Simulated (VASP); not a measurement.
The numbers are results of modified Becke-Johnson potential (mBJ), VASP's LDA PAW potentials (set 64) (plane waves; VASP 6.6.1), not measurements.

Input for VASP

**POSCAR**
```
BAs
1
    3.3890497042     0.0000000000     0.0000000000
    0.0000000000     3.3554947566     0.0000000000
    0.0000000000     0.0000000000     4.7248097655
B As
2 2
Direct
  0.0000000000   0.0000000000   0.0005034950
  0.5000000000   0.5000000000   0.5005034950
  0.5000000000   0.0000000000   0.2494965050
  0.0000000000   0.5000000000   0.7494965050
```

### KPOINTS_OPT
```
k-points along high-symmetry lines
15
Line-mode
Reciprocal
  0.000000   0.000000   0.000000 ! GAMMA
  0.500000   0.500000   0.000000 ! S

  0.000000   0.000000   0.000000 ! GAMMA
  0.000000   0.000000   0.500000 ! Z

  0.000000   0.000000   0.000000 ! GAMMA
  0.500000   0.000000   0.000000 ! X

  0.000000   0.000000   0.000000 ! GAMMA
  0.000000   0.500000   0.000000 ! Y

  0.000000   0.000000   0.000000 ! GAMMA
  0.500000   0.000000   0.500000 ! U

  0.000000   0.000000   0.000000 ! GAMMA
  0.000000   0.500000   0.500000 ! T

  0.500000   0.500000   0.000000 ! S
  0.500000   0.500000   0.500000 ! R

  0.000000   0.000000   0.500000 ! Z
  0.500000   0.500000   0.500000 ! R
```

File KPOINTS:
```
Automatic mesh
0
gamma
7 7 5
```

INCAR:
```
SIGMA = 0.05   # width (eV)
LORBIT = 11
METAGGA = MBJ
LMIXTAU = .TRUE.
LWAVE = .FALSE.
LREAL = .FALSE.   # projection in real space or not
ISMEAR = 0   # Gaussian
ALGO = Normal   # blocked Davidson
EDIFF = 1E-6   # SCF stop (eV)
ISIF = 0
LMAXMIX = 4   # l cut-off of mixed one-centre charges
LASPH = .TRUE.
ENCUT = 520
PREC = Accurate
LCHARG = .FALSE.
NELM = 200
SYSTEM = BAs
```

POTCAR, in this order: B As (LDA.64 set). Program: vasp_std. Read from the step before: WAVECAR.

Output of the run:

**OUTCAR**
```
 ion  position               nearest neighbor table
   1  0.000  0.000  0.001-   4 2.05   4 2.05   3 2.06   3 2.06
   2  0.500  0.500  0.501-   3 2.05   3 2.05   4 2.06   4 2.06
   3  0.500  0.000  0.249-   2 2.05   2 2.05   1 2.06   1 2.06
   4  0.000  0.500  0.749-   1 2.05   1 2.05   2 2.06   2 2.06
  LATTYP: Found a simple orthorhombic cell.
 ALAT       =     3.3554947566
 B/A-ratio  =     1.0100000000
 C/A-ratio  =     1.4080814033
 Subroutine PRICEL returns following result:
  LATTYP: Found a body centered orthorhombic cell.
 ALAT       =     3.3554947566
 B/A-ratio  =     1.0100000000
 C/A-ratio  =     1.4080814033
 Subroutine GETGRP returns: Found  4 space group operations
The static configuration has the point symmetry C_2v.
The dynamic configuration has the point symmetry C_2v.
 Subroutine INISYM returns: Found  4 space group operations
 Subroutine IBZKPT returns following result:
 Found     48 irreducible k-points:

 Following reciprocal coordinates:
            Coordinates               Weight
  0.000000  0.000000  0.000000      1.000000
  0.142857  0.000000  0.000000      2.000000
  0.285714  0.000000  0.000000      2.000000
  0.428571  0.000000  0.000000      2.000000
  0.000000  0.142857  0.000000      2.000000
  0.142857  0.142857  0.000000      4.000000
  0.285714  0.142857  0.000000      4.000000
  0.428571  0.142857  0.000000      4.000000
  0.000000  0.285714  0.000000      2.000000
  0.142857  0.285714  0.000000      4.000000
  0.285714  0.285714  0.000000      4.000000
  0.428571  0.285714  0.000000      4.000000
  0.000000  0.428571  0.000000      2.000000
  0.142857  0.428571  0.000000      4.000000
  0.285714  0.428571  0.000000      4.000000
  0.428571  0.428571  0.000000      4.000000
  0.000000  0.000000  0.200000      2.000000
...
```

OSZICAR:
```
       N       E                     dE             d eps       ncg     rms          rms(c)
DAV:   1    -0.672823625739E+02   -0.67282E+02   -0.22769E+00  1152   0.172E+01    0.170E+00
DAV:   2    -0.675126778774E+02   -0.23032E+00   -0.20646E+00  1184   0.142E+01    0.364E+00
DAV:   3    -0.676368021664E+02   -0.12412E+00   -0.77068E-02  1488   0.187E+00    0.437E+00
DAV:   4    -0.672536580764E+02    0.38314E+00   -0.52133E-03  1320   0.809E-01    0.348E+00
DAV:   5    -0.665338737467E+02    0.71978E+00   -0.11849E-01  1304   0.241E+00    0.186E+00
DAV:   6    -0.661482130602E+02    0.38566E+00   -0.90988E-03  1292   0.765E-01    0.989E-01
DAV:   7    -0.660391633299E+02    0.10905E+00   -0.31283E-03  1384   0.554E-01    0.699E-01
DAV:   8    -0.661073146378E+02   -0.68151E-01   -0.79166E-03  1400   0.647E-01    0.410E-01
DAV:   9    -0.660942906280E+02    0.13024E-01   -0.25920E-03  1428   0.330E-01    0.104E-01
DAV:  10    -0.660834433317E+02    0.10847E-01   -0.16660E-04  1420   0.111E-01    0.307E-02
DAV:  11    -0.660851219345E+02   -0.16786E-02   -0.99008E-05  1216   0.978E-02    0.328E-02
DAV:  12    -0.660898258970E+02   -0.47040E-02   -0.11633E-04  1232   0.998E-02    0.233E-02
DAV:  13    -0.660890168792E+02    0.80902E-03   -0.31304E-05  1224   0.543E-02    0.218E-02
DAV:  14    -0.660904768860E+02   -0.14600E-02   -0.35339E-06  1360   0.169E-02    0.134E-02
DAV:  15    -0.660926662652E+02   -0.21894E-02   -0.96374E-07   832   0.893E-03    0.279E-03
DAV:  16    -0.660923187340E+02    0.34753E-03   -0.36452E-07   656   0.643E-03    0.179E-03
DAV:  17    -0.660922233220E+02    0.95412E-04   -0.82306E-08   632   0.237E-03    0.515E-04
DAV:  18    -0.660921390137E+02    0.84308E-04   -0.25431E-08   624   0.122E-03    0.845E-05
DAV:  19    -0.660920887517E+02    0.50262E-04   -0.54650E-09   608   0.765E-04    0.133E-04
DAV:  20    -0.660921296869E+02   -0.40935E-04   -0.18798E-09   612   0.378E-04    0.169E-04
DAV:  21    -0.660920998209E+02    0.29866E-04   -0.34851E-10   600   0.159E-04    0.864E-05
DAV:  22    -0.660920997909E+02    0.29954E-07   -0.25488E-10   600   0.139E-04
   1 F= -.66092100E+02 E0= -.66092100E+02  d E =-.132130E-13
       N       E                     dE             ncg
       N       E                     dE             ncg
       N       E                     dE             ncg
```

### OUTCAR
```
------------------------ aborting loop because EDIFF is reached ----------------------------------------
  volume of cell :       53.73
      direct lattice vectors                 reciprocal lattice vectors
     3.389049704  0.000000000  0.000000000     0.295067965  0.000000000  0.000000000
     0.000000000  3.355494757  0.000000000     0.000000000  0.298018645  0.000000000
     0.000000000  0.000000000  4.724809765     0.000000000  0.000000000  0.211648733
  FREE ENERGIE OF THE ION-ELECTRON SYSTEM (eV)
  ---------------------------------------------------
  free  energy   TOTEN  =       -66.0920997909 eV

  energy  without entropy=      -66.0920997909  energy(sigma->0) =      -66.09209979

     CMBJ =    1.0000

     CMBJA=   -0.0120

     CMBJB=    1.0230

     CMBJE=    0.5000

    CMBJ =    1.2151

 total charge

# of ion       s       p       d       tot
------------------------------------------
    1        0.676   1.178   0.000   1.854
    2        0.676   1.178   0.000   1.854
    3        1.189   1.717   0.105   3.010
    4        1.189   1.717   0.105   3.010
--------------------------------------------------
tot          3.729   5.789   0.209   9.728
```
(Selected blocks of OUTCAR.)

### OUTCAR
```
 val. band max:        6.4248320879   @ k =   0.0000   0.0000   0.0000

 cond. band min:       8.0125926734   @ k =   0.0000   0.0000   0.2000


 Fermi energy:         6.6640403007

 k-point     1 :       0.0000    0.0000    0.0000
  band No.  band energies     occupation
      1      -9.0245      2.00000
      2      -4.6353      2.00000
      3      -2.2304      2.00000
      4       2.2356      2.00000
      5       2.3901      2.00000
      6       6.2819      2.00000
      7       6.3712      2.00000
      8       6.4248      2.00000
      9       8.1685      0.00000
     10       8.4600      0.00000
     11      10.1177      0.00000
     12      10.1251      0.00000

 k-point     2 :       0.1429    0.0000    0.0000
  band No.  band energies     occupation
      1      -8.8024      2.00000
      2      -4.6195      2.00000
      3      -2.1078      2.00000
      4       1.3394      2.00000
      5       2.5826      2.00000
      6       4.8573      2.00000
      7       5.5181      2.00000
      8       6.2208      2.00000
      9       8.6065      0.00000
     10       9.8770      0.00000
     11      10.5061      0.00000
     12      10.5357      0.00000

 k-point     3 :       0.2857    0.0000    0.0000
  band No.  band energies     occupation
      1      -8.1492      2.00000
      2      -4.8911      2.00000
      3      -1.7468      2.00000
      4       0.4947      2.00000
      5       2.6034      2.00000
      6       3.1360      2.00000
      7       3.8022      2.00000
      8       5.7300      2.00000
      9       9.1885      0.00000
     10      11.0116      0.00000
     11      11.2285      0.00000
     12      11.9534      0.00000

 k-point     4 :       0.4286    0.0000    0.0000
  band No.  band energies     occupation
      1      -7.1192      2.00000
      2      -5.8787      2.00000
      3      -0.8964      2.00000
      4       0.6014      2.00000
      5       0.9108      2.00000
      6       2.1482      2.00000
...
```

mBJ is a potential without an energy functional, so only the levels count.

The compound is BAs in the zinc blende structure. This cell is a film held at an in-plane strain of +1 % and +0 %, modelled as a bulk crystal without a surface. With four atoms it is twice the primitive cell, so the bands are folded: zinc blende's X point along the c axis falls on Γ, and the conduction band minimum printed at (0, 0, 0.2) belongs to the valley near X, not to one near Γ.
